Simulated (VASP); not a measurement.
Input:

```xyz
20
Lattice="6.6660 0.0000 0.0000 0.0000 6.3043 0.0000 0.0000 0.0000 24.7338" Properties=species:S:1:pos:R:3 pbc="T T T"
Zn     1.1110     0.0000     8.5183
Zn     5.5550     3.1521     8.5183
Zn     4.4440     0.0000    10.4426
Zn     2.2220     3.1521    10.4426
Zn     1.1110     0.0000    12.3669
Zn     5.5550     3.1521    12.3669
Zn     4.4440     0.0000    14.2912
Zn     2.2220     3.1521    14.2912
Zn     1.1110     0.0000    16.2155
Zn     5.5550     3.1521    16.2155
S      1.1110     2.3641     8.5183
S      5.5550     5.5162     8.5183
S      4.4440     2.3641    10.4426
S      2.2220     5.5162    10.4426
S      1.1110     2.3641    12.3669
S      5.5550     5.5162    12.3669
S      4.4440     2.3641    14.2912
S      2.2220     5.5162    14.2912
S      1.1110     2.3641    16.2155
S      5.5550     5.5162    16.2155
```

Calculation: PBE GGA, VASP's PBE PAW potentials (set 64) (plane waves; VASP). Settings: PREC = Normal, LREAL = Auto, EDIFF = 1E-5, 400 eV cut-off, 3×3×1 Γ-centred mesh, Gaussian smearing of 0.050 eV, potentials Zn S.

Q: The ions are relaxed. Give the cell that the relaxation ends in.

A: 
```xyz
20
Lattice="6.6660 0.0000 0.0000 0.0000 6.3043 0.0000 0.0000 0.0000 24.7338" Properties=species:S:1:pos:R:3 pbc="T T T"
Zn     0.7628     0.1962     8.9547
Zn     5.9031     3.3483     8.9547
Zn     4.4591     6.2316    10.3796
Zn     2.2069     3.0795    10.3796
Zn     1.1104     6.2472    12.3669
Zn     5.5556     3.0951    12.3669
Zn     4.4591     6.2316    14.3542
Zn     2.2069     3.0795    14.3542
Zn     0.7628     0.1962    15.7791
Zn     5.9031     3.3483    15.7791
S      1.1937     2.3487     8.4087
S      5.4723     5.5008     8.4087
S      4.4487     2.3085    10.4383
S      2.2173     5.4607    10.4383
S      1.1301     2.3162    12.3669
S      5.5359     5.4683    12.3669
S      4.4487     2.3085    14.2955
S      2.2173     5.4607    14.2955
S      1.1937     2.3487    16.3251
S      5.4723     5.5008    16.3251
```

Q: How much energy does the relaxation gain?

A: The energy (σ→0) changes by -102.2 meV/atom, in 16 ionic steps.

```json
[
 {"step": "1", "E(σ→0) (eV)": "-64.4763", "max force (eV/Å)": "1.581", "pressure (GPa)": "-0.81", "volume (Å³)": "1039.42"},
 {"step": "2", "E(σ→0) (eV)": "-65.0775", "max force (eV/Å)": "1.292", "pressure (GPa)": "-0.68", "volume (Å³)": "1039.42"},
 {"step": "3", "E(σ→0) (eV)": "-65.8114", "max force (eV/Å)": "0.888", "pressure (GPa)": "-0.29", "volume (Å³)": "1039.42"},
 {"step": "4", "E(σ→0) (eV)": "-66.2702", "max force (eV/Å)": "0.483", "pressure (GPa)": "-0.40", "volume (Å³)": "1039.42"},
 {"step": "5", "E(σ→0) (eV)": "-66.3425", "max force (eV/Å)": "0.584", "pressure (GPa)": "-0.43", "volume (Å³)": "1039.42"},
 {"step": "6", "E(σ→0) (eV)": "-66.4524", "max force (eV/Å)": "0.214", "pressure (GPa)": "-0.48", "volume (Å³)": "1039.42"},
 {"step": "7", "E(σ→0) (eV)": "-66.4543", "max force (eV/Å)": "0.169", "pressure (GPa)": "-0.49", "volume (Å³)": "1039.42"},
 {"step": "8", "E(σ→0) (eV)": "-66.4717", "max force (eV/Å)": "0.124", "pressure (GPa)": "-0.43", "volume (Å³)": "1039.42"},
 {"step": "9", "E(σ→0) (eV)": "-66.4779", "max force (eV/Å)": "0.160", "pressure (GPa)": "-0.37", "volume (Å³)": "1039.42"},
 {"step": "10", "E(σ→0) (eV)": "-66.4910", "max force (eV/Å)": "0.123", "pressure (GPa)": "-0.34", "volume (Å³)": "1039.42"},
 {"step": "11", "E(σ→0) (eV)": "-66.5045", "max force (eV/Å)": "0.164", "pressure (GPa)": "-0.23", "volume (Å³)": "1039.42"},
 {"step": "12", "E(σ→0) (eV)": "-66.5147", "max force (eV/Å)": "0.048", "pressure (GPa)": "-0.19", "volume (Å³)": "1039.42"},
 {"step": "13", "E(σ→0) (eV)": "-66.5160", "max force (eV/Å)": "0.060", "pressure (GPa)": "-0.16", "volume (Å³)": "1039.42"},
 {"step": "14", "E(σ→0) (eV)": "-66.5183", "max force (eV/Å)": "0.040", "pressure (GPa)": "-0.14", "volume (Å³)": "1039.42"},
 {"step": "15", "E(σ→0) (eV)": "-66.5187", "max force (eV/Å)": "0.043", "pressure (GPa)": "-0.13", "volume (Å³)": "1039.42"},
 {"step": "16", "E(σ→0) (eV)": "-66.5195", "max force (eV/Å)": "0.027", "pressure (GPa)": "-0.13", "volume (Å³)": "1039.42"}
]
```

The cell is a thin slab with vacuum, built from ZnS (wurtzite, the high-temperature form): (110) face.
